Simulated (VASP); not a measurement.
Input:

```yaml
crystal:
  lattice:
    - [2.90862, 0.00000, 0.00000]
    - [0.00000, 2.90862, 0.00000]
    - [0.00000, 0.00000, 2.90862]
  atoms:
    - { symbol: Sc, position: [0.00000, 0.00000, 0.00000] }
```

Computed with PBEsol GGA, VASP's PBE PAW potentials (set 64) (plane waves; VASP). Numerical set-up: 400 eV cut-off, 14×14×14 Γ-centred mesh, tetrahedra with Blöchl corrections, potentials Sc_sv.

Question: Tabulate the total density of states (states/eV per cell) against energy (eV; zero at the valence-band maximum or, without a gap, the Fermi level).

Answer: 
(E (eV), DOS (states/eV)): (-9.91, 0.00); (-9.69, 0.00); (-9.58, 0.00); (-9.36, 0.00); (-9.26, 0.00); (-9.04, 0.00); (-8.93, 0.00); (-8.71, 0.00); (-8.60, 0.00); (-8.38, 0.00); (-8.27, 0.00); (-8.05, 0.00); (-7.84, 0.00); (-7.73, 0.00); (-7.51, 0.00); (-7.40, 0.00); (-7.18, 0.00); (-7.07, 0.00); (-6.86, 0.00); (-6.75, 0.00); (-6.53, 0.00); (-6.42, 0.00); (-6.20, 0.00); (-5.98, 0.00); (-5.87, 0.00); (-5.66, 0.00); (-5.55, 0.00); (-5.33, 0.00); (-5.22, 0.00); (-5.00, 0.03); (-4.89, 0.06); (-4.67, 0.09); (-4.57, 0.10); (-4.35, 0.12); (-4.13, 0.14); (-4.02, 0.15); (-3.80, 0.17); (-3.69, 0.19); (-3.47, 0.21); (-3.37, 0.22); (-3.15, 0.25); (-3.04, 0.26); (-2.82, 0.29); (-2.71, 0.32); (-2.49, 0.36); (-2.38, 0.38); (-2.17, 0.45); (-1.95, 0.56); (-1.84, 0.84); (-1.62, 1.64); (-1.51, 1.59); (-1.29, 1.40); (-1.18, 1.26); (-0.97, 0.49); (-0.86, 0.31); (-0.64, 0.33); (-0.53, 0.51); (-0.31, 1.41); (-0.09, 2.76); (0.02, 3.14); (0.23, 2.81); (0.34, 2.66); (0.56, 2.46); (0.67, 1.98); (0.89, 1.47); (1.00, 1.34); (1.22, 0.80); (1.32, 0.71); (1.54, 0.87); (1.76, 1.96); (1.87, 1.64); (2.09, 1.88); (2.20, 2.07); (2.42, 1.96); (2.52, 1.66); (2.74, 1.92); (2.85, 3.04); (3.07, 2.93); (3.18, 2.21); (3.40, 0.94)
Within 2 eV below the Fermi level the largest weight inside VASP's projection spheres is Sc d.

The structure was generated: Sc was put into the simple-cubic type (Pm-3m), which need not be its known phase. It was relaxed first, which changed the volume by -12 %.
